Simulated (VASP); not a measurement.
Hf7GeO15 (a cell with a defect), 23 atoms in the cell. The cell holds a defect, 23 atoms: a = 7.192 Å, b = 7.352 Å, c = 7.330 Å, α = 58.66°, β = 60.82°, γ = 60.52°. The cell was built by a generator and needn't be a form met in nature.

- Program: VASP 6.6.1
- Task: single point
- Functional: LDA
- Potentials or basis: VASP PAW LDA potentials, release 64 (Hf_pv, Ge_d, O)
- Cutoff: 520 eV
- k mesh: 1 × 1 × 1, shifted
- Occupations: fermi-dirac, width 0.01 eV
- Spin: no spin polarisation
- Dipole correction: no
- Charge: 2
- Further INCAR settings: LREAL = Auto; ALGO = Fast; EDIFF = 1e-07; NBANDS = 104; NELECT = 172.0

Potentials or basis: VASP PAW LDA potentials, release 64 (Hf_pv, Ge_d, O).

Run with:

```sh
$ cat potpaw_LDA.64/Hf_pv/POTCAR potpaw_LDA.64/Ge_d/POTCAR potpaw_LDA.64/O/POTCAR > POTCAR
$ mpirun -np 1 vasp_std > vasp.out
```

Hardware: 1 thread of Intel(R) Xeon(R) Platinum 8559C (Emerald Rapids), with other jobs on the host.

Task: Estimate the wall time of this run.

Result: Run time: 3.5 min on 1 thread of Intel(R) Xeon(R) Platinum 8559C (Emerald Rapids), on a shared host, peak memory 0.36 GiB. Counts: scf iterations 20, k points 4.
